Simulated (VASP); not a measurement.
A convergence study with VASP on AlN (wurtzite): a few settings are varied, all else stays as given below, so the limit is that of these other settings.

```
CELL_PARAMETERS angstrom
      1.55500    -2.69334     0.00000
      1.55500     2.69334     0.00000
      0.00000     0.00000     4.98000
ATOMIC_POSITIONS crystal
  Al 0.66667 0.33333 0.50000
  Al 0.33333 0.66667 0.00000
  N  0.66667 0.33333 0.88200
  N  0.33333 0.66667 0.38200
```

These are PBEsol GGA, VASP's PBE PAW potentials (set 64) (plane waves; VASP) values and carry that method's errors. The last row used: 700 eV cut-off, 15×15×8 Γ-centred mesh, second-order Methfessel-Paxton smearing of 0.40 eV, potentials Al N.

```json
[
 {"setting": "ISMEAR = -1, SIGMA = 0.01, 4×4×2 mesh", "E (eV/atom)": "-7.8223", "pressure (GPa)": "0.44", "irreducible k-points": "8"},
 {"setting": "ISMEAR = -1, SIGMA = 0.1, 4×4×2 mesh", "E (eV/atom)": "-7.8223", "pressure (GPa)": "0.44", "irreducible k-points": "8"},
 {"setting": "ISMEAR = 0, SIGMA = 0.01, 4×4×2 mesh", "E (eV/atom)": "-7.8223", "pressure (GPa)": "0.44", "irreducible k-points": "8"},
 {"setting": "ISMEAR = 0, SIGMA = 0.2, 4×4×2 mesh", "E (eV/atom)": "-7.8223", "pressure (GPa)": "0.44", "irreducible k-points": "8"},
 {"setting": "ISMEAR = 1, SIGMA = 0.05, 4×4×2 mesh", "E (eV/atom)": "-7.8223", "pressure (GPa)": "0.44", "irreducible k-points": "8"},
 {"setting": "ISMEAR = 1, SIGMA = 0.2, 4×4×2 mesh", "E (eV/atom)": "-7.8223", "pressure (GPa)": "0.44", "irreducible k-points": "8"},
 {"setting": "ISMEAR = 2, SIGMA = 0.05, 4×4×2 mesh", "E (eV/atom)": "-7.8223", "pressure (GPa)": "0.44", "irreducible k-points": "8"},
 {"setting": "ISMEAR = 2, SIGMA = 0.2, 4×4×2 mesh", "E (eV/atom)": "-7.8222", "pressure (GPa)": "0.44", "irreducible k-points": "8"},
 {"setting": "ISMEAR = -1, SIGMA = 0.01, 9×9×5 mesh", "E (eV/atom)": "-7.8306", "pressure (GPa)": "0.50", "irreducible k-points": "36"},
 {"setting": "ISMEAR = -1, SIGMA = 0.2, 9×9×5 mesh", "E (eV/atom)": "-7.8306", "pressure (GPa)": "0.50", "irreducible k-points": "36"},
 {"setting": "ISMEAR = 0, SIGMA = 0.01, 9×9×5 mesh", "E (eV/atom)": "-7.8306", "pressure (GPa)": "0.50", "irreducible k-points": "36"},
 {"setting": "ISMEAR = 0, SIGMA = 0.4, 9×9×5 mesh", "E (eV/atom)": "-7.8306", "pressure (GPa)": "0.50", "irreducible k-points": "36"},
 {"setting": "ISMEAR = 1, SIGMA = 0.05, 9×9×5 mesh", "E (eV/atom)": "-7.8306", "pressure (GPa)": "0.50", "irreducible k-points": "36"},
 {"setting": "ISMEAR = 1, SIGMA = 0.4, 9×9×5 mesh", "E (eV/atom)": "-7.8308", "pressure (GPa)": "0.47", "irreducible k-points": "36"},
 {"setting": "ISMEAR = 2, SIGMA = 0.05, 9×9×5 mesh", "E (eV/atom)": "-7.8306", "pressure (GPa)": "0.50", "irreducible k-points": "36"},
 {"setting": "ISMEAR = 2, SIGMA = 0.4, 9×9×5 mesh", "E (eV/atom)": "-7.8306", "pressure (GPa)": "0.49", "irreducible k-points": "36"},
 {"setting": "ISMEAR = -1, SIGMA = 0.05, 15×15×8 mesh", "E (eV/atom)": "-7.8306", "pressure (GPa)": "0.50", "irreducible k-points": "135"},
 {"setting": "ISMEAR = -1, SIGMA = 0.2, 15×15×8 mesh", "E (eV/atom)": "-7.8306", "pressure (GPa)": "0.50", "irreducible k-points": "135"},
 {"setting": "ISMEAR = 0, SIGMA = 0.1, 15×15×8 mesh", "E (eV/atom)": "-7.8306", "pressure (GPa)": "0.50", "irreducible k-points": "135"},
 {"setting": "ISMEAR = 0, SIGMA = 0.4, 15×15×8 mesh", "E (eV/atom)": "-7.8306", "pressure (GPa)": "0.50", "irreducible k-points": "135"},
 {"setting": "ISMEAR = 1, SIGMA = 0.1, 15×15×8 mesh", "E (eV/atom)": "-7.8306", "pressure (GPa)": "0.50", "irreducible k-points": "135"},
 {"setting": "ISMEAR = 1, SIGMA = 0.4, 15×15×8 mesh", "E (eV/atom)": "-7.8308", "pressure (GPa)": "0.47", "irreducible k-points": "135"},
 {"setting": "ISMEAR = 2, SIGMA = 0.1, 15×15×8 mesh", "E (eV/atom)": "-7.8306", "pressure (GPa)": "0.50", "irreducible k-points": "135"},
 {"setting": "ISMEAR = 2, SIGMA = 0.4, 15×15×8 mesh", "E (eV/atom)": "-7.8306", "pressure (GPa)": "0.49", "irreducible k-points": "135"}
]
```

Left out are rungs that failed or repeat a setting and relaxations that didn't move; long series are thinned to 24 rows.

The compound is AlN in the wurtzite structure. The cell was not relaxed at this level.
